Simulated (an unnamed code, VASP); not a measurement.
# Cross-check of FeCo35 between VASP and the unnamed code, part 2 of 2

Wanted: the spread between two codes on one cell, functional and k mesh.  The structure shown is the end of the VASP relaxation below.

VASP 6.6.1 and the unnamed code.

So far: The structure; VASP: relaxation, PBEsol.

### 3. The unnamed code: single point, PBEsol

Level of this step: the unnamed code beside VASP: Kohn-Sham DFT, plane waves, PBEsol (unnamed code).

The unnamed code runs on its default PAW (the set named soft_2) files.

The same cell, functional, mesh and smearing now go to the unnamed code, which takes its cutoff from its data sets.

Contents of input.yaml:

```yaml
crystal:
  lattice:
    - [7.35945503, 0.0, 0.0]
    - [-3.67972752, 6.37347502, 0.0]
    - [0.0, 0.0, 7.91217175]
  atoms:
    - { symbol: Fe, position: [0.0, 0.0, 0.0], spin: 3.0 }
    - { symbol: Co, position: [0.0, 0.0, 0.5], spin: 2.0 }
    - { symbol: Co, position: [0.99983648, 0.33454131, 0.0], spin: 2.0 }
    - { symbol: Co, position: [2.069e-05, 0.33370113, 0.5], spin: 2.0 }
    - { symbol: Co, position: [0.99983648, 0.66529517, 0.0], spin: 2.0 }
    - { symbol: Co, position: [2.069e-05, 0.66631956, 0.5], spin: 2.0 }
    - { symbol: Co, position: [0.33470483, 0.00016352, 0.0], spin: 2.0 }
    - { symbol: Co, position: [0.33368044, 0.99997931, 0.5], spin: 2.0 }
    - { symbol: Co, position: [0.33470483, 0.33454131, 0.0], spin: 2.0 }
    - { symbol: Co, position: [0.33368044, 0.33370113, 0.5], spin: 2.0 }
    - { symbol: Co, position: [0.33333333, 0.66666667, 0.0], spin: 2.0 }
    - { symbol: Co, position: [0.33333333, 0.66666667, 0.5], spin: 2.0 }
    - { symbol: Co, position: [0.66545869, 0.00016352, 0.0], spin: 2.0 }
    - { symbol: Co, position: [0.66629887, 0.99997931, 0.5], spin: 2.0 }
    - { symbol: Co, position: [0.66666667, 0.33333333, 0.0], spin: 2.0 }
    - { symbol: Co, position: [0.66666667, 0.33333333, 0.5], spin: 2.0 }
    - { symbol: Co, position: [0.66545869, 0.66529517, 0.0], spin: 2.0 }
    - { symbol: Co, position: [0.66629887, 0.66631956, 0.5], spin: 2.0 }
    - { symbol: Co, position: [0.11147989, 0.22295979, 0.25156526], spin: 2.0 }
    - { symbol: Co, position: [0.11147989, 0.22295979, 0.74843474], spin: 2.0 }
    - { symbol: Co, position: [0.11116463, 0.55558232, 0.25006111], spin: 2.0 }
    - { symbol: Co, position: [0.11116463, 0.55558232, 0.74993889], spin: 2.0 }
    - { symbol: Co, position: [0.11147989, 0.88852011, 0.25156526], spin: 2.0 }
    - { symbol: Co, position: [0.11147989, 0.88852011, 0.74843474], spin: 2.0 }
    - { symbol: Co, position: [0.44394007, 0.22197003, 0.24992986], spin: 2.0 }
    - { symbol: Co, position: [0.44394007, 0.22197003, 0.75007014], spin: 2.0 }
    - { symbol: Co, position: [0.44441768, 0.55558232, 0.25006111], spin: 2.0 }
    - { symbol: Co, position: [0.44441768, 0.55558232, 0.74993889], spin: 2.0 }
    - { symbol: Co, position: [0.44441768, 0.88883537, 0.25006111], spin: 2.0 }
    - { symbol: Co, position: [0.44441768, 0.88883537, 0.74993889], spin: 2.0 }
    - { symbol: Co, position: [0.77802997, 0.22197003, 0.24992986], spin: 2.0 }
    - { symbol: Co, position: [0.77802997, 0.22197003, 0.75007014], spin: 2.0 }
    - { symbol: Co, position: [0.77802997, 0.55605993, 0.24992986], spin: 2.0 }
    - { symbol: Co, position: [0.77802997, 0.55605993, 0.75007014], spin: 2.0 }
    - { symbol: Co, position: [0.77704021, 0.88852011, 0.25156526], spin: 2.0 }
    - { symbol: Co, position: [0.77704021, 0.88852011, 0.74843474], spin: 2.0 }
hamiltonian:
  xc: pbesol
  pseudopotentials: { kind: paw }
magnetization:
  spin_polarized: true
kpoints:
  mp_grid: { grid: [5, 5, 4] }
scf:
  occupations: { method: methfessel_paxton, width: 0.2 }
  n_extra_bands: 51
output:
  forces: true
  eigenvalues: true
  write_density: true
  write_potential: true
  elf: true
  volumetric_format: npy
```

Started as:

```
$ dft run input.yaml --threads 8 --pin off --max-ram 18432MiB --backend cpu --events-out ev --progress --plain --runs-dir out
```

Numbers of over 12 decimals in the logs are rounded to 6 here.

Output:

```text
Warning: the band count 357 (scf.n_extra_bands) hosts the net moment |M| = 73.0000 μB (N_el = 611) but caps the reachable moment at 2·n_bands − N_el = 103.0000 μB, below the 411 bands that the automatic rule leaves for it — a moment growing past the seed, or the majority channel's smearing tail, pins there with fewer empty majority states than that count leaves; raise or omit scf.n_extra_bands unless the cap is intended
scf.n_extra_bands = 51 over 306 filled bands (N_el = 611.0): the run solves 357 bands
Engine: dft, aarch64-unknown-linux-gnu
Pseudopotentials: kind: paw
Pseudopotential: Fe, paw, valence charge 16, recommended cutoff 420 eV (normal), Fe.paw
Pseudopotential: Co, paw, valence charge 17, recommended cutoff 420 eV (normal), Co.paw
Functional definition: PBEsol
  exchange = pbesol_x
  correlation = pbesol_c
Crystal: 36 atoms, lattice volume = 371.123 Å³
Basis set: ecut = 420 eV, 7203 PW (Γ), exchange–correlation on 100×100×108 points (8 copies of the dense FFT grid, shifted against one another)
Bands: 357, of which v1, the nominal top of the filled ones, is band 306 counted from 1 (305 counted from 0)
Symmetry: 12 space group operations
Space group: P-6m2 (ITA 187), of the structure as read, at distance tolerance 7.2e-5 Å
Magnetic group: BNS 187.209 (UNI 1439), of the structure as read, at distance tolerance 7.2e-5 Å
k-points: 15 of 100 (time reversal used)
Non-local potential: Fe, projectors of the file, l = 0: 3, l = 1: 2, l = 2: 3, l = 3: 1
Non-local potential: Co, projectors of the file, l = 0: 3, l = 1: 2, l = 2: 3, l = 3: 1
PAW form: soft (Blöchl's): semilocal exchange-correlation on the pseudo side does not see the compensation charge
PAW frozen core: Fe, regenerated for the run's functional, and the local potential with it (the file was generated under x = pbe(κ = 0.804, μ = 0.219515), c = pbe(β = 0.066725))
PAW frozen core: Co, regenerated for the run's functional, and the local potential with it (the file was generated under x = pbe(κ = 0.804, μ = 0.219515), c = pbe(β = 0.066725))
PAW one-centre angular grid: Fe, 590 points (default); XC on 64 Gauss nodes
PAW one-centre angular grid: Co, 590 points (default); XC on 64 Gauss nodes
Initial density: superposition of atomic densities (chi_scale 0.1, normalization cell)
Starting moments: Σ|m| = 73 μB on 36 of 36 sites
Initial wavefunctions: pseudopotential atomic-orbital guess
Functional: x = pbesol(κ = 0.804, μ = 0.123457), c = pbesol(β = 0.046)
SCF iter   1: F=—  HF=-182687.947083 eV  |F-HF|=—  |Δ(HF+E_count)|=         —  Δρ=8.42e-2 (↑8.42e-2 ↓5.87e-2)  dr2=3.72e1  dr2_m=2.90e0  M=57.687 μB ∫|m|=59.610 μB  β_m=0.30  ethr=3.10e-3  ⟨swp⟩=4.0  Hψ=32152  notcnv=0
Mixer restart at iter 1: flushing history
preconditioner: auto → Kerker (q_TF=auto, 2.965 Å⁻¹)  [metal: Δε(μ)=0.009 eV  Ē_g=4.606 eV  σ=0.200 eV  W_gap=0.02  n_scr=162 (ndim 8)  ℏωp=34.6 eV  f_vac=0.000  D(μ)=41.78/eV (n_scr^D=562)]
spin=Collinear: Kerker preconditioning applied to the charge; magnetization (m = ρ↑ − ρ↓) channel mixes plain (no charge-response kernel on spin).
SCF iter   2: F=—  HF=-182677.232085 eV  |F-HF|=—  |Δ(HF+E_count)|=    1.07e1  Δρ=2.72e-2 (↑1.86e-2 ↓2.72e-2)  dr2=3.96e0  dr2_m=5.73e-1  M=60.275 μB ∫|m|=62.788 μB  β_m=0.36  ethr=3.10e-3  ⟨swp⟩=2.1  Hψ=18562  notcnv=0  defer=284
SCF iter   3: F=—  HF=-182689.210163 eV  |F-HF|=—  |Δ(HF+E_count)|=    1.20e1  Δρ=1.09e-2 (↑1.09e-2 ↓9.23e-3)  dr2=1.75e-1  dr2_m=2.36e-1  M=59.788 μB ∫|m|=63.076 μB  β_m=0.53  ethr=6.48e-4  ⟨swp⟩=2.0  Hψ=12952  notcnv=0  defer=284
SCF iter   4: F=—  HF=-182700.418629 eV  |F-HF|=—  |Δ(HF+E_count)|=    1.12e1  Δρ=9.48e-3 (↑9.48e-3 ↓7.73e-3)  dr2=4.52e-1  dr2_m=5.88e-2  M=58.609 μB ∫|m|=62.727 μB  β_m=0.76  ethr=2.86e-5  ⟨swp⟩=2.0  Hψ=22608  notcnv=0  defer=297
SCF iter   5: F=—  HF=-182703.502630 eV  |F-HF|=—  |Δ(HF+E_count)|=    3.08e0  Δρ=5.72e-3 (↑4.93e-3 ↓5.72e-3)  dr2=2.60e-1  dr2_m=6.35e-3  M=57.833 μB ∫|m|=62.383 μB  β_m=0.69  ethr=2.86e-5  ⟨swp⟩=2.0  Hψ=21404  notcnv=0  defer=297
SCF iter   6: F=—  HF=-182703.667839 eV  |F-HF|=—  |Δ(HF+E_count)|=   1.65e-1  Δρ=1.84e-3 (↑1.84e-3 ↓1.47e-3)  dr2=2.28e-2  dr2_m=2.03e-3  M=57.657 μB ∫|m|=62.291 μB  β_m=0.71  ethr=2.86e-5  ⟨swp⟩=2.0  Hψ=17328  notcnv=0  defer=246
SCF iter   7: F=—  HF=-182703.714089 eV  |F-HF|=—  |Δ(HF+E_count)|=   4.62e-2  Δρ=1.05e-3 (↑1.05e-3 ↓1.01e-3)  dr2=6.33e-3  dr2_m=1.10e-4  M=57.525 μB ∫|m|=62.238 μB  β_m=0.78  ethr=3.73e-6  ⟨swp⟩=2.0  Hψ=19288  notcnv=0  defer=204
SCF iter   8: F=—  HF=-182703.713918 eV  |F-HF|=—  |Δ(HF+E_count)|=   1.70e-4  Δρ=5.31e-4 (↑5.31e-4 ↓2.45e-4)  dr2=1.00e-3  dr2_m=1.54e-4  M=57.516 μB ∫|m|=62.250 μB  β_m=0.62  ethr=1.04e-6  ⟨swp⟩=2.0  Hψ=19042  notcnv=0  defer=193
SCF iter   9: F=—  HF=-182703.713763 eV  |F-HF|=—  |Δ(HF+E_count)|=   1.55e-4  Δρ=1.76e-4 (↑1.14e-4 ↓1.76e-4)  dr2=1.87e-4  dr2_m=3.34e-5  M=57.513 μB ∫|m|=62.256 μB  β_m=0.81  ethr=1.64e-7  ⟨swp⟩=2.0  Hψ=18912  notcnv=0  defer=198
[...]
iteration 30: the input's own smearing fills from here on; a Gaussian of 0.2 eV has filled iterations ahead of it
[...]
SCF iter  37: F=—  HF=-182703.403535 eV  |F-HF|=—  |Δ(HF+E_count)|=   4.33e-7  S|Δr|=    0.00e0  Δρ=1.87e-5 (↑9.85e-6 ↓1.87e-5)  dr2=2.20e-6  dr2_m=3.77e-7  M=57.807 μB ∫|m|=62.590 μB  β_m=0.54  ethr=7.33e-10  ⟨swp⟩=1.2  Hψ=10446  notcnv=0  defer=163
SCF iter  38: F=—  HF=-182703.403535 eV  |F-HF|=—  |Δ(HF+E_count)|=   6.07e-7  S|Δr|=    0.00e0  Δρ=4.84e-5 (↑1.70e-5 ↓4.84e-5)  dr2=1.40e-5  dr2_m=9.19e-7  M=57.807 μB ∫|m|=62.591 μB  β_m=0.37  ethr=3.60e-10  ⟨swp⟩=2.0  Hψ=17250  notcnv=0  defer=163  recentre
SCF iter  39: F=—  HF=-182703.403535 eV  |F-HF|=—  |Δ(HF+E_count)|=   5.60e-7  S|Δr|=    0.00e0  Δρ=7.29e-6 (↑2.31e-6 ↓7.29e-6)  dr2=2.50e-7  dr2_m=3.31e-8  M=57.807 μB ∫|m|=62.591 μB  β_m=0.57  ethr=3.60e-10  ⟨swp⟩=2.0  Hψ=15510  notcnv=0  defer=163
SCF iter  40: F=—  HF=-182703.403535 eV  |F-HF|=—  |Δ(HF+E_count)|=   5.71e-8  S|Δr|=    0.00e0  Δρ=1.67e-5 (↑5.89e-6 ↓1.67e-5)  dr2=1.82e-6  dr2_m=1.04e-7  M=57.807 μB ∫|m|=62.591 μB  β_m=0.36  ethr=4.09e-11  ⟨swp⟩=2.0  Hψ=15021  notcnv=0  defer=163  recentre
SCF iter  41: F=—  HF=-182703.403535 eV  |F-HF|=—  |Δ(HF+E_count)|=   6.41e-8  S|Δr|=    0.00e0  Δρ=4.67e-6 (↑1.64e-6 ↓4.67e-6)  dr2=1.88e-7  dr2_m=9.97e-9  M=57.807 μB ∫|m|=62.591 μB  β_m=0.29  ethr=4.09e-11  ⟨swp⟩=2.0  Hψ=14767  notcnv=0  defer=163
SCF iter  42: F=-182703.403535 eV  HF=-182703.403535 eV  |F-HF|=3.72e-8  |Δ(HF+E_count)|=   5.79e-9  S|Δr|=    0.00e0  Δρ=2.63e-6 (↑1.17e-6 ↓2.63e-6)  dr2=4.00e-8  dr2_m=3.39e-9  M=57.807 μB ∫|m|=62.591 μB  ethr=1.64e-11  ⟨swp⟩=9.1  Hψ=62155  notcnv=0
SCF 1 converged in 42 iterations: F = -182703.403535 eV  dr2 = 4.00e-8
  greatest PAW one-centre occupation: 1.002 electrons in one spin orbital (limit 2), on the Fe atom at site 0 (counted from 0), in its partial waves of l = 1
this state was not tested for a lower state beside it, because cold or Methfessel-Paxton smearing, or corrected tetrahedra, fill the levels in a way that the test cannot read (fill_not_monotonic; see scf.lower_state_search)
SCF converged after 42 iterations
Magnetization: 57.8071 μB (334.4035 up, 276.5965 down)
Absolute magnetization: 62.6134 μB (∫|ρ↑−ρ↓|, with the PAW one-centre terms)
Spin contamination: 0.8156 ħ² per cell (⟨S²⟩ above its minimum at these occupations)
Per-site moments (μB) at R_I (Å): [(2.446753, 1.008824), (1.627465, 1.000526), (1.641846, 1.001901), (1.654261, 0.999358), (1.641846, 1.001901), (1.654261, 0.999358), (1.641846, 1.001901), (1.654261, 0.999358), (1.641846, 1.001901), (1.654261, 0.999358), (1.637059, 1.003621), (1.650381, 1.003296), (1.641846, 1.001901), (1.654261, 0.999358), (1.638987, 1.004127), (1.651604, 1.004499), (1.641846, 1.001901), (1.654261,  [...]
Free energy (F): -182703.403535 eV
Harris-Foulkes:  -182703.403535 eV  (|F-HF|=3.72e-8)
Internal energy: -182703.435418 eV  (E = F + TS)
E sigma→0 (E₀):  -182703.411505 eV
Entropy (-TS):   0.031884 eV (0.886 meV/atom)
Fermi energy:    19.692306 eV
--- Per-component energies (eV) ---
  E_band       = -8107.270854
  E_kinetic    = 16289.359384
  E_local      = -98532.961903  (includes V_loc(G=0)·N_el)
  E_nonlocal   = 16163.903165
  E_hartree    = 41327.911030
  E_xc         = -5658.937801
  E_vxc        = -7336.818925  (∫ρ·V_xc dr)
  E_paw        = -53227.073676  (= ΣΔE_a)
  E_vpaw       = -17346.577173  (= ΣTr[D̂ρ^β])
  E_aug_tail   = 0.002943  (compensation charges beyond the density's cutoff)
  E_ewald      = -99072.412435
  E_core_change = 6.773875  (= ΣΔE_core)
  E_smearing   = 0.031884  (= −TS)
  E_closure    = 0.000000  (closes the sum)
  Σ components = -182703.403535   (vs F -182703.403535, Δ=0.00e0)
--- Forces (eV/Å), atoms counted from 1 ---
  atom   1  Fe     0.00000000    -0.00000000     0.00000000
  atom   2  Co     0.00000000     0.00000000     0.00000000
  atom   3  Co     0.01553715    -0.01024057     0.00000000
  atom   4  Co    -0.01160785     0.00670964     0.00000000
  atom   5  Co    -0.00110001     0.01857585     0.00000000
  atom   6  Co     0.00000680    -0.01340751     0.00000000
  atom   7  Co    -0.01663717    -0.00833529     0.00000000
  atom   8  Co     0.01161464     0.00669787     0.00000000
  atom   9  Co    -0.01553715    -0.01024057     0.00000000
  atom  10  Co     0.01160785     0.00670964     0.00000000
  atom  11  Co     0.00000000    -0.00000000     0.00000000
  atom  12  Co    -0.00000000     0.00000000     0.00000000
  atom  13  Co     0.01663717    -0.00833529     0.00000000
  atom  14  Co    -0.01161464     0.00669787     0.00000000
  atom  15  Co     0.00000000    -0.00000000     0.00000000
  atom  16  Co    -0.00000000     0.00000000     0.00000000
  atom  17  Co     0.00110001     0.01857585     0.00000000
  atom  18  Co    -0.00000680    -0.01340751     0.00000000
  atom  19  Co     0.00000000    -0.00325199     0.01139736
  atom  20  Co     0.00000000    -0.00325199    -0.01139736
  atom  21  Co     0.00621225     0.00358665     0.00002200
  atom  22  Co     0.00621225     0.00358665    -0.00002200
  atom  23  Co    -0.00281631     0.00162600     0.01139736
  atom  24  Co    -0.00281631     0.00162600    -0.01139736
[...]
atom  29  Co     0.00000000    -0.00717329     0.00002200
  atom  30  Co     0.00000000    -0.00717329    -0.00002200
  atom  31  Co     0.00171761    -0.00099166    -0.00683723
  atom  32  Co     0.00171761    -0.00099166     0.00683723
  atom  33  Co    -0.00000000     0.00198332    -0.00683723
  atom  34  Co    -0.00000000     0.00198332     0.00683723
  atom  35  Co     0.00281631     0.00162600     0.01139736
  atom  36  Co     0.00281631     0.00162600    -0.01139736
  max |Σ_I F_I| component: 1.37e-17 eV/Å
--- Band table (eV; the first three rows and the last of 30) ---
  k-point 0 ↑: bands = [... 302 lower, 18.8269, 18.8460, 18.8499, 18.8604, 18.8619, 18.8624, 18.8624, 18.8742, ... 47 higher]
  k-point 1 ↑: bands = [... 302 lower, 18.7647, 18.7647, 18.7908, 18.7938, 18.7938, 18.8492, 18.8492, 18.8766, ... 47 higher]
  k-point 2 ↑: bands = [... 302 lower, 18.6867, 18.6867, 18.7004, 18.7004, 18.7014, 18.7115, 18.7163, 18.7163, ... 47 higher]
  k-point 14 ↓: bands = [... 302 lower, 20.5592, 20.5881, 20.6145, 20.6645, 20.8122, 20.8164, 20.8231, 20.8358, ... 47 higher]
```

Wall time 17 min (8 threads of Arm Neoverse N1, shared host); peak memory 8.2 GiB; 2.3 h of CPU time.

### 4. Comparison

Known differences besides the PAW data sets themselves: the data sets hold 611 valence electrons in the unnamed code (default PAW (the set named soft_2) files) and 323 in VASP; the cutoff is 420 eV in the unnamed code and 300 eV in VASP (PREC = Normal, projectors in real space); the unnamed code makes its cores anew for this functional, VASP keeps those of its PBE data sets; site moments are counted in spheres of each program's own size. Total energies have different zeros and are not compared.

Compared:

```csv
quantity,unnamed code,VASP,difference
total moment (μB),57.81,57.63,+0.18
moment on Fe1 (μB),2.45,2.42,+0.02
moment on Co4 (μB),1.65,1.59,+0.06
moment on Co8 (μB),1.65,1.59,+0.06
moment on Co6 (μB),1.65,1.59,+0.06
moment on Co14 (μB),1.65,1.59,+0.06
moment on Co10 (μB),1.65,1.59,+0.06
moment on Co18 (μB),1.65,1.59,+0.06
moment on Co31 (μB),1.65,1.59,+0.06
```

At this near-relaxed geometry the largest component of a force difference is 8 meV/Å.

### 5. Results

* difference in total moment (single point, PBEsol): 0.18 μB

**Reading.** The difference in total moment is 0.18 μB (single point, PBEsol). Differences of this kind measure data sets and numerical settings, not the functional's error against experiment.

[Lines on the potential files, build, host, timing and source positions are cut from VASP's logs without a mark.]

[Logs are printed without paths, hosts, clocks, repeated set-up lines and the standing remarks that a program may print on its own settings, such as how far it seeks lower states.]

[Hosts, paths, dates, database ids (printed as entryN), source tags and the programs' standing remarks are cut or masked in the printed files.]
